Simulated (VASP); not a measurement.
Here is the system:

```xyz
2
Lattice="2.6557 0.0000 0.0000 0.0000 2.7382 0.0000 0.0000 0.0000 3.6337" Properties=species:S:1:pos:R:3 pbc="T T T"
Fe     0.0000     0.0000     0.0000
Pt     1.3674     1.3691     1.8168
```
Starting moments (μB, in the order of the record's atoms Fe Pt): 3.0 0.0.

Method: PBE GGA, VASP's PBE PAW potentials (set 64) (plane waves; VASP). Run with 400 eV cut-off, 12×12×9 Γ-centred mesh, first-order Methfessel-Paxton smearing of 0.10 eV, potentials Fe Pt.

### Question
Which forces act on the atoms, in eV/Å?

### Answer

```
atom      Fx     Fy     Fz
----  ------  -----  -----
Fe1    0.208  0.000  0.000
Pt2   -0.208  0.000  0.000
```

### Question
Give the stress tensor in GPa (positive for a compressed cell).

### Answer

```
17.89   0.00   0.00
 0.00   7.56   0.00
 0.00   0.00  15.92
```
The pressure is its mean diagonal, 13.79 GPa.

The compound is FePt in the L1_0 structure. The cell was not relaxed at this level, atoms are displaced from their ideal sites.
